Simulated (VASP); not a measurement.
An input for the unnamed code (written as the equivalent of a VASP run, and not itself run):

Unnamed-code input:
```yaml
crystal:
  lattice:
    - [3.8677918, -0.0193390, 0.0000000]
    - [-0.0193390, 3.8677918, 0.0000000]
    - [0.0000000, 0.0000000, 5.0526422]
  atoms:
    - { symbol: Sn, position: [0.5000000, 1.0000000, 0.7698231] }
    - { symbol: Sn, position: [1.0000000, 0.5000000, 0.2301769] }
    - { symbol: O, position: [0.5000000, 0.5000000, 1.0000000] }
    - { symbol: O, position: [0.0000000, 0.0000000, 0.0000000] }
kpoints:
  mp_grid: { grid: [6, 6, 4] }
hamiltonian:
  xc: pbe
  pseudopotentials: { kind: paw }
scf:
  occupations: { method: gaussian, width: 0.05 }
  max_iter: 100
output: { forces: true, stress: true, eigenvalues: true }
```

Translate this input to VASP (INCAR, KPOINTS, POSCAR, choice of POTCAR).

This is not unique; one that fits is 
### INCAR
```
SYSTEM=SnO
PREC=Accurate; ENCUT=600; LREAL=.False.
LASPH=.True.
EDIFF=1E-7; NELM=100; ALGO=Normal
LMAXMIX=4
ISMEAR=0; SIGMA=0.05
GGA=PE
ISIF=2
LWAVE=.False.; LCHARG=.False.
```

**POSCAR**
```
SnO
1.0
  3.8677917741  -0.0193389589   0.0000000000
 -0.0193389589   3.8677917741   0.0000000000
  0.0000000000   0.0000000000   5.0526422402
Sn O
2 2
Cart
  1.9145569282   3.8581222947   3.8896407292
  3.8581222947   1.9145569282   1.1630015110
  1.9242264076   1.9242264076   5.0526422402
  0.0000000000   0.0000000000   0.0000000000
```

KPOINTS:
```
Automatic
0
G
  6 6 4
0 0 0
```

POTCAR, in this order: Sn_d O (PBE.64 set). Program: vasp_std.

What does not carry over: each code has its own PAW files, so the cut-off isn't converted (ENCUT is set for VASP's; basis.ecutwfc is left out, and the unnamed code then takes the one that its files recommend); the unnamed code stops its SCF on the density residual and VASP on the energy change (EDIFF).

The compound is SnO in the litharge structure. This cell was strained or had an atom moved on purpose.
